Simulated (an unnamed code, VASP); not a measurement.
**CoSi: VASP beside the unnamed code**

One calculation is typed for both programs; each brings its own data sets and cutoff. How far apart do they land? The cell is a member of a volume series, scaled by 0.94 from a relaxed one, so a pressure remains.

Calculated with the unnamed code; plane waves, with VASP 6.6.1 beside it; single point at PBE with D3(BJ), DFT+U.

## 1. Starting point

The structure is cubic, space group P2_13 (No. 198). The conventional cell has a = 4.247 Å, b = 4.247 Å, c = 4.247 Å, α = 90.00°, β = 90.00°, γ = 90.00°. Co has 7 Si at 2.22 to 2.33 Å nearest. Si has 7 Co at 2.22 to 2.33 Å nearest. Farther neighbours are not listed.

Structure file:

```cif
data_structure
_symmetry_space_group_name_H-M 'P2_13'
_symmetry_Int_Tables_number 198
_cell_length_a 4.2469
_cell_length_b 4.2469
_cell_length_c 4.2469
_cell_angle_alpha 90.000
_cell_angle_beta 90.000
_cell_angle_gamma 90.000
_cell_volume 76.60
loop_
_atom_site_label
_atom_site_type_symbol
_atom_site_symmetry_multiplicity
_atom_site_Wyckoff_symbol
_atom_site_fract_x
_atom_site_fract_y
_atom_site_fract_z
_atom_site_occupancy
Co1 Co 4 a 0.85424 0.64576 0.35424 1
Si1 Si 4 a 0.15656 0.34344 0.65656 1
```

## 2. The unnamed code: single point, PBE with D3(BJ), DFT+U

The unnamed code runs on its default PAW (the set named soft_2) files.

A single point gives forces, pressure and levels at one fixed geometry, so differences don't come from the geometry; what else differs is listed under the comparison.

File input.yaml:

```yaml
crystal:
  lattice:
    - [4.2468816036, 0.0, 0.0]
    - [0.0, 4.2468816036, 0.0]
    - [0.0, 0.0, 4.2468816036]
  atoms:
    - { symbol: Co, position: [0.8542424464, 0.6457575536, 0.3542424464], spin: 2.0 }
    - { symbol: Co, position: [0.6457575536, 0.3542424464, 0.8542424464], spin: 2.0 }
    - { symbol: Co, position: [0.3542424464, 0.8542424464, 0.6457575536], spin: 2.0 }
    - { symbol: Co, position: [0.1457575536, 0.1457575536, 0.1457575536], spin: 2.0 }
    - { symbol: Si, position: [0.1565623114, 0.3434376886, 0.6565623114] }
    - { symbol: Si, position: [0.3434376886, 0.6565623114, 0.1565623114] }
    - { symbol: Si, position: [0.6565623114, 0.1565623114, 0.3434376886] }
    - { symbol: Si, position: [0.8434376886, 0.8434376886, 0.8434376886] }
hamiltonian:
  xc: pbe
  pseudopotentials: { kind: paw }
  dispersion: d3bj
  hubbard: { sites: [{ species: Co, l: d, u_eff: 3.0 }] }
magnetization:
  spin_polarized: true
kpoints:
  mp_grid: { grid: [6, 6, 6] }
scf:
  occupations: { method: gaussian, width: 0.05 }
  n_extra_bands: 12
output:
  forces: true
  stress: true
  eigenvalues: true
```

The run is started by

```sh
dft run input.yaml --threads 4 --pin off --max-ram 9216MiB --backend cpu --events-out ev --progress --plain --runs-dir out
```

Numbers of over 12 decimals in the logs are rounded to 6 here.

The log of the run:

```text
Warning: the band count 54 (scf.n_extra_bands) hosts the net moment |M| = 8.0000 μB (N_el = 84) but caps the reachable moment at 2·n_bands − N_el = 24.0000 μB, below the 56 bands that the automatic rule leaves for it — a moment growing past the seed, or the majority channel's smearing tail, pins there with fewer empty majority states than that count leaves; raise or omit scf.n_extra_bands unless the cap is intended
Co: projections on atomic orbitals take those of the free atom [Ne] 3s2 3p6 3d7 4s2, of charge +0.00 (hamiltonian.pseudopotentials.projection_atoms); the dataset's partial waves leave at most 1.4e-6 of an orbital's norm unspanned inside its sphere
Si: projections on atomic orbitals take those of the free atom [Ne] 3s2 3p2, of charge +0.00 (hamiltonian.pseudopotentials.projection_atoms); the dataset's partial waves leave at most 6.1e-8 of an orbital's norm unspanned inside its sphere
scf.n_extra_bands = 12 over 42 filled bands (N_el = 84.0): the run solves 54 bands
Engine: dft, aarch64-unknown-linux-gnu
Pseudopotentials: kind: paw
Pseudopotential: Co, paw, valence charge 17, recommended cutoff 420 eV (normal), Co.paw
Pseudopotential: Si, paw, valence charge 4, recommended cutoff 420 eV (normal), Si.paw
Functional definition: PBE
  parameter kappa = 0.804
  parameter beta = 0.066725
  exchange = pbe_x(kappa = kappa, mu = beta*pi^2/3)
  correlation = pbe_c(beta = beta)
Crystal: 8 atoms, lattice volume = 76.597 Å³
Basis set: ecut = 420 eV, 1503 PW (Γ), exchange–correlation on 60×60×60 points (8 copies of the dense FFT grid, shifted against one another)
Bands: 54, of which v1, the nominal top of the filled ones, is band 42 counted from 1 (41 counted from 0)
Symmetry: 12 space group operations
Space group: P213 (ITA 198), of the structure as read, at distance tolerance 4.2e-5 Å
Magnetic group: BNS 198.9 (UNI 1511), of the structure as read, at distance tolerance 4.2e-5 Å
k-points: 24 of 216 (time reversal used)
Non-local potential: Co, projectors of the file, l = 0: 3, l = 1: 2, l = 2: 3, l = 3: 1
Non-local potential: Si, projectors of the file, l = 0: 2, l = 1: 2, l = 2: 2
PAW form: soft (Blöchl's): semilocal exchange-correlation on the pseudo side does not see the compensation charge
PAW one-centre angular grid: Co, 590 points (default); XC on 64 Gauss nodes
PAW one-centre angular grid: Si, 110 points (default); XC on 64 Gauss nodes
Initial density: superposition of atomic densities (chi_scale 0.1, normalization cell)
Starting moments: Σ|m| = 8 μB on 4 of 8 sites
Initial wavefunctions: pseudopotential atomic-orbital guess
Functional: x = pbe(κ = 0.804, μ = 0.219515), c = pbe(β = 0.066725)
SCF iter   1: F=—  HF=-23044.735091 eV  |F-HF|=—  |Δ(HF+E_count)|=         —  Δρ=1.34e-1 (↑7.08e-2 ↓1.34e-1)  dr2=6.37e0  dr2_m=6.84e0  M=2.577 μB ∫|m|=4.119 μB  β_m=0.30  ethr=3.10e-3  ⟨swp⟩=7.2  Hψ=10378  notcnv=0
preconditioner: auto → Resta (q_TF=auto, 2.771 Å⁻¹)  ε∞=12.2  [insulator: Δε(μ)=0.068 eV  Ē_g=9.162 eV  σ=0.050 eV  W_gap=0.62  n_scr=26 (ndim 8)  ℏωp=30.6 eV  f_vac=0.000  D(μ)=2.37/eV (n_scr^D=18)  ε∞_Penn≈12.2]
spin=Collinear: Resta preconditioning applied to the charge; magnetization (m = ρ↑ − ρ↓) channel mixes plain (no charge-response kernel on spin).
SCF iter   2: F=—  HF=-23045.551295 eV  |F-HF|=—  |Δ(HF+E_count)|=   8.16e-1  Δρ=7.93e-2 (↑7.93e-2 ↓7.39e-2)  dr2=1.52e0  dr2_m=3.81e0  M=2.531 μB ∫|m|=3.959 μB  β_m=0.30  ethr=3.10e-3  ⟨swp⟩=2.0  Hψ=3943  notcnv=0  defer=227
preconditioner: auto → Kerker (q_TF=auto, 2.771 Å⁻¹)  [metal: Δε(μ)=0.005 eV  Ē_g=9.025 eV  σ=0.050 eV  W_gap=0.05  n_scr=26 (ndim 8)  ℏωp=30.6 eV  f_vac=0.000  D(μ)=3.19/eV (n_scr^D=26)]
spin=Collinear: Kerker preconditioning applied to the charge; magnetization (m = ρ↑ − ρ↓) channel mixes plain (no charge-response kernel on spin).
SCF iter   3: F=—  HF=-23046.024728 eV  |F-HF|=—  |Δ(HF+E_count)|=   4.73e-1  Δρ=6.35e-2 (↑5.85e-2 ↓6.35e-2)  dr2=9.66e-1  dr2_m=2.46e0  M=2.383 μB ∫|m|=3.643 μB  β_m=0.30  ethr=1.81e-3  ⟨swp⟩=2.0  Hψ=2699  notcnv=0  defer=227
SCF iter   4: F=—  HF=-23046.125573 eV  |F-HF|=—  |Δ(HF+E_count)|=   1.01e-1  Δρ=5.25e-2 (↑5.25e-2 ↓3.50e-2)  dr2=2.13e-1  dr2_m=1.33e0  M=2.402 μB ∫|m|=3.543 μB  β_m=0.30  ethr=1.15e-3  ⟨swp⟩=2.8  Hψ=4122  notcnv=0  defer=227
SCF iter   5: F=—  HF=-23046.343607 eV  |F-HF|=—  |Δ(HF+E_count)|=   2.18e-1  Δρ=4.13e-2 (↑3.83e-2 ↓4.13e-2)  dr2=8.85e-3  dr2_m=1.11e0  M=2.139 μB ∫|m|=3.206 μB  β_m=0.30  ethr=2.53e-4  ⟨swp⟩=2.1  Hψ=3618  notcnv=0  defer=221
SCF iter   6: F=—  HF=-23046.500549 eV  |F-HF|=—  |Δ(HF+E_count)|=   1.57e-1  Δρ=3.56e-2 (↑3.56e-2 ↓3.04e-2)  dr2=1.76e-2  dr2_m=7.62e-1  M=2.039 μB ∫|m|=3.012 μB  β_m=0.30  ethr=1.05e-5  ⟨swp⟩=2.2  Hψ=4427  notcnv=0  defer=221
SCF iter   7: F=—  HF=-23046.598747 eV  |F-HF|=—  |Δ(HF+E_count)|=   9.82e-2  Δρ=3.06e-2 (↑3.06e-2 ↓2.98e-2)  dr2=4.71e-4  dr2_m=6.41e-1  M=1.835 μB ∫|m|=2.763 μB  β_m=0.30  ethr=1.05e-5  ⟨swp⟩=2.0  Hψ=4634  notcnv=0  defer=221
SCF iter   8: F=—  HF=-23046.675044 eV  |F-HF|=—  |Δ(HF+E_count)|=   7.63e-2  Δρ=3.26e-2 (↑2.85e-2 ↓3.26e-2)  dr2=1.23e-2  dr2_m=6.54e-1  M=1.531 μB ∫|m|=2.461 μB  β_m=0.30  ethr=5.61e-7  ⟨swp⟩=2.5  Hψ=4806  notcnv=0  defer=221
[...]
Symmetry: 1 space group operations
k-points: 112 of 216 (time reversal used)
SCF iter   1: F=—  HF=-23044.814838 eV  |F-HF|=—  |Δ(HF+E_count)|=         —  Δρ=1.38e-1 (↑7.37e-2 ↓1.38e-1)  dr2=6.25e0  dr2_m=7.34e0  M=2.581 μB ∫|m|=4.261 μB  β_m=0.30  ethr=3.10e-3  ⟨swp⟩=7.2  Hψ=48253  notcnv=0  defer=3
preconditioner: auto → Resta (q_TF=auto, 2.771 Å⁻¹)  ε∞=12.1  [insulator: Δε(μ)=0.070 eV  Ē_g=9.168 eV  σ=0.050 eV  W_gap=0.64  n_scr=26 (ndim 8)  ℏωp=30.6 eV  f_vac=0.000  D(μ)=2.38/eV (n_scr^D=18)  ε∞_Penn≈12.1]
spin=Collinear: Resta preconditioning applied to the charge; magnetization (m = ρ↑ − ρ↓) channel mixes plain (no charge-response kernel on spin).
SCF iter   2: F=—  HF=-23045.581844 eV  |F-HF|=—  |Δ(HF+E_count)|=   7.67e-1  Δρ=8.15e-2 (↑8.15e-2 ↓7.66e-2)  dr2=1.51e0  dr2_m=4.08e0  M=2.551 μB ∫|m|=4.082 μB  β_m=0.56  ethr=3.10e-3  ⟨swp⟩=2.1  Hψ=18529  notcnv=0  defer=1051
preconditioner: auto → Kerker (q_TF=auto, 2.771 Å⁻¹)  [metal: Δε(μ)=0.023 eV  Ē_g=9.031 eV  σ=0.050 eV  W_gap=0.25  n_scr=26 (ndim 8)  ℏωp=30.6 eV  f_vac=0.000  D(μ)=3.31/eV (n_scr^D=26)]
spin=Collinear: Kerker preconditioning applied to the charge; magnetization (m = ρ↑ − ρ↓) channel mixes plain (no charge-response kernel on spin).
SCF iter   3: F=—  HF=-23047.534158 eV  |F-HF|=—  |Δ(HF+E_count)|=    1.95e0  Δρ=1.07e-1 (↑1.52e-2 ↓1.07e-1)  dr2=7.05e0  dr2_m=1.83e0  M=1.524 μB ∫|m|=2.720 μB  β_m=0.51  ethr=1.80e-3  ⟨swp⟩=2.5  Hψ=22536  notcnv=0  defer=1051
SCF iter   4: F=—  HF=-23046.794200 eV  |F-HF|=—  |Δ(HF+E_count)|=   7.40e-1  Δρ=2.52e-2 (↑2.52e-2 ↓1.62e-2)  dr2=6.36e-2  dr2_m=2.85e-1  M=0.913 μB ∫|m|=1.738 μB  β_m=0.75  ethr=1.80e-3  ⟨swp⟩=3.0  Hψ=22484  notcnv=0  defer=1044
SCF iter   5: F=—  HF=-23047.037552 eV  |F-HF|=—  |Δ(HF+E_count)|=   2.43e-1  Δρ=2.13e-2 (↑2.13e-2 ↓8.11e-3)  dr2=1.78e-1  dr2_m=1.29e-1  M=0.407 μB ∫|m|=0.962 μB  β_m=0.88  ethr=7.57e-5  ⟨swp⟩=2.0  Hψ=19961  notcnv=0  defer=1068
SCF iter   6: F=—  HF=-23047.174351 eV  |F-HF|=—  |Δ(HF+E_count)|=   1.37e-1  Δρ=4.24e-3 (↑4.24e-3 ↓3.84e-3)  dr2=4.32e-2  dr2_m=7.04e-4  M=0.023 μB ∫|m|=0.089 μB  β_m=0.87  ethr=7.57e-5  ⟨swp⟩=2.0  Hψ=20175  notcnv=0  defer=1082
SCF iter   7: F=—  HF=-23047.206031 eV  |F-HF|=—  |Δ(HF+E_count)|=   3.17e-2  Δρ=1.50e-2 (↑1.50e-2 ↓1.49e-2)  dr2=4.99e-1  dr2_m=1.42e-4  M=0.004 μB ∫|m|=0.019 μB  β_m=0.56  ethr=5.14e-5  ⟨swp⟩=2.0  Hψ=23387  notcnv=0  defer=1162  recentre
an SCF from ferromagnetic starting moments (2.00, 2.00, 2.00, 2.00, 0.00, 0.00, 0.00, 0.00 Bohr magnetons, atom by atom) was given up at its iteration 7, no further under the state that the run had reached than its residuals left open, since its moments had collapsed: that state stands; the SCF set out from the atoms and, under a Hubbard term, can stand on another filling of the shells than the run's state, so that by this SCF it is not known whether that order lies lower
WARN: the starting moments were not kept: the SCF closed with an absolute magnetisation of 5.3e-6 μB, where they sum to 8 μB in size (4 sites). That is at most 0.1 of that sum. Measured as dr2_m measures the in/out step, that magnetisation stands 7.4e-12 eV from none, at or under the dr2_threshold of 1.0e-7 eV: it is no larger than a step whose dr2_m would equal this threshold. The system may hold no moment; this SCF [...]
SCF converged after 25 iterations
Magnetization: 0.0000 μB (42.0000 up, 42.0000 down)
Absolute magnetization: 0.0000 μB (∫|ρ↑−ρ↓|, with the PAW one-centre terms)
Spin contamination: 0.0000 ħ² per cell (⟨S²⟩ above its minimum at these occupations)
Per-site moments (μB) at R_I (Å): [(6.186897028560361e-7, 0.917321), (6.18689702697531e-7, 0.917321), (6.186897029706992e-7, 0.917321), (6.186897028600956e-7, 0.917321), (-1.9548421374671597e-8, 0.917321), (-1.954842118817794e-8, 0.917321), (-1.9548421405629956e-8, 0.917321), (-1.9548421290454158e-8, 0.917321)]
Free energy (F): -23047.173850 eV
Harris-Foulkes:  -23047.173850 eV  (|F-HF|=2.55e-11)
Internal energy: -23047.172502 eV  (E = F + TS)
E sigma→0 (E₀):  -23047.173176 eV
Entropy (-TS):   -0.001347 eV (-0.168 meV/atom)
Fermi energy:    19.071724 eV
--- Per-component energies (eV) ---
  E_band       = -751.879846
  E_kinetic    = 2046.888685
  E_local      = -13612.389667  (includes V_loc(G=0)·N_el)
  E_nonlocal   = 1941.367301
  E_hartree    = 5975.771219
  E_xc         = -880.260467
  E_vxc        = -1039.800586  (∫ρ·V_xc dr)
  E_hubbard    = 8.759964  (on-site DFT+U / exact-exchange correction)
  E_vhub       = -31.791283  (the Hubbard potential's part of the band-sum identity)
  E_paw        = -8135.390001  (= ΣΔE_a)
  E_vpaw       = -2007.696199  (= ΣTr[D̂ρ^β])
  E_aug_tail   = 0.000398  (compensation charges beyond the density's cutoff)
  E_ewald      = -10387.431333
  E_disp       = -4.488601  (pairwise vdW)
  E_smearing   = -0.001347  (= −TS)
  E_closure    = -0.000000  (closes the sum)
  Σ components = -23047.173850   (vs F -23047.173850, Δ=0.00e0)
--- Forces (eV/Å), atoms counted from 1 ---
  atom   1  Co    -0.11798975     0.11798975    -0.11798975
  atom   2  Co     0.11798975    -0.11798975    -0.11798975
  atom   3  Co    -0.11798975    -0.11798975     0.11798975
  atom   4  Co     0.11798975     0.11798975     0.11798975
  atom   5  Si    -0.07167167     0.07167167    -0.07167167
  atom   6  Si     0.07167167    -0.07167167    -0.07167167
  atom   7  Si    -0.07167167    -0.07167167     0.07167167
  atom   8  Si     0.07167167     0.07167167     0.07167167
  max |Σ_I F_I| component: 1.11e-16 eV/Å
--- Stress (GPa, compression-positive) ---
       24.878983      -0.000000       0.000000
       -0.000000      24.878983       0.000000
        0.000000      -0.000000      24.878983
  P = ⅓ Tr σ = 24.8790 GPa (248.790 kbar)
--- Band table (eV; the first three rows and the last of 48) ---
  k-point 0 ↑: bands = [... 38 lower, 17.9343, 17.9343, 19.0505, 19.0505, 19.0505, 22.3034, 22.3034, 22.3034, ... 8 higher]
  k-point 1 ↑: bands = [... 38 lower, 17.9582, 18.1520, 18.7524, 18.9537, 19.6234, 21.5920, 21.6081, 21.9188, ... 8 higher]
  k-point 2 ↑: bands = [... 38 lower, 18.0467, 18.1974, 18.5582, 18.6919, 20.1585, 20.8148, 21.1906, 21.3618, ... 8 higher]
  k-point 23 ↓: bands = [... 38 lower, 17.4058, 17.4058, 18.8035, 18.8035, 18.8035, 18.8035, 25.4984, 25.4984, ... 8 higher]
Occupation matrices written to <dir>
```

Wall time 68 s (4 threads of Arm Neoverse N1, shared host); peak memory 1 GiB.

In the SCF lines HF is the Harris–Foulkes energy and dr2 the Hartree energy of the density residual, in eV; the loop may stop once dr2 is under the threshold and the program's other checks hold. Hψ counts applications of the Hamiltonian.

The run ends at a pressure of 24.88 GPa, with forces up to 0.20 eV/Å.

[end of part 1 of 3]

[Lines on the potential files, build, host, timing and source positions are cut from VASP's logs without a mark.]

[Logs are printed without paths, hosts, clocks, repeated set-up lines and the standing remarks that a program may print on its own settings, such as how far it seeks lower states.]

[Hosts, paths, dates, database ids (printed as entryN), source tags and the programs' standing remarks are cut or masked in the printed files.]
